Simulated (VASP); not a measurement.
```xyz
2
Lattice="0.0000 2.2900 2.2900 2.2900 0.0000 2.2900 2.2900 2.2900 0.0000" Properties=species:S:1:pos:R:3 pbc="T T T"
Zr     0.0000     0.0000     0.0000
N      2.2900     2.2900     2.2900
```

The base run (VASP): PBE GGA, plane waves, VASP's PBE PAW potentials (set 64). Settings: 520 eV cut-off, 12×12×12 Γ-centred mesh, first-order Methfessel-Paxton smearing of 0.10 eV, potentials Zr_sv N.

One setting is varied; ΔE counts from the base run. The base run took about 30 core-seconds. The timings are rough (shared machines, no repeats); factors under 2 mean little.

Pressures at a finite cut-off, here 520 eV, hold a Pulay part, which wasn't tested here.

| setting | cost over the base run | electronic steps | ΔE (meV/atom) | pressure (GPa) |
|---|---|---|---|---|
| KPOINTS 3×3×3 Monkhorst-Pack mesh | about 1/3 | 13 | 102.1 | 4.85 |
| KPOINTS 5×5×5 Monkhorst-Pack mesh | about 1/3 | 13 | 0.8 | 2.62 |
| KPOINTS 11×11×11 Monkhorst-Pack mesh | within a factor of 2 | 13 | 7.3 | 2.76 |
| base run | reference | 13 | 0.0 | 2.63 |
| KPOINTS 13×13×13 Monkhorst-Pack mesh | within a factor of 2 | 13 | 4.1 | 2.69 |

Monkhorst-Pack meshes with odd divisions contain Γ, so these rows differ from the base run in the number of k-points, not in a shift. The energy of this metal still scatters with the mesh: 11×11×11 lies 7.3 meV/atom above the base run. The small ΔE at 5×5×5 is therefore a chance agreement, not a sign of convergence.

Left out are runs that failed, have no time on record or changed the cell.

The compound is ZrN in the rock salt structure. The cell was not relaxed at this level.
